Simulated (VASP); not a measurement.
Consider the following.

```
AlGa3
1.0
   -2.07705     2.07705     3.97563
    2.07705    -2.07705     3.97563
    2.07705     2.07705    -3.97563
Al Ga
1 3
Cartesian
  0.00000   0.00000   0.00000
  0.00000   2.07705   1.98782
  2.07705   0.00000   1.98782
  0.00000   0.00000   3.97563
```

Level of theory: PBEsol GGA, VASP's PBE PAW potentials (set 64) (plane waves; VASP 6.6.1). Run with 400 eV cut-off, 12×12×12 Γ-centred mesh, tetrahedra with Blöchl corrections, potentials Al Ga_d.

**Question.** Tabulate the total density of states (states/eV per cell) against energy (eV; zero at the valence-band maximum or, without a gap, the Fermi level).

**Answer.** 
(E (eV), DOS (states/eV)): (-9.97, 0.58); (-9.38, 0.72); (-8.80, 0.74); (-8.33, 0.65); (-7.75, 0.94); (-7.16, 0.93); (-6.58, 0.96); (-5.99, 1.08); (-5.53, 1.08); (-4.94, 1.28); (-4.36, 1.27); (-3.77, 1.14); (-3.19, 1.40); (-2.72, 1.31); (-2.14, 1.32); (-1.55, 1.53); (-0.97, 1.53); (-0.50, 1.55); (0.08, 1.44); (0.67, 1.67); (1.25, 1.58); (1.84, 1.58); (2.30, 1.86); (2.89, 1.60); (3.47, 1.47)
Within 2 eV below the Fermi level the largest weight inside VASP's projection spheres is Ga p, then Ga s.

The structure comes from a computed database's AlGa3 entry (I4/mmm); how it stands against other phases isn't given here. It was relaxed first.
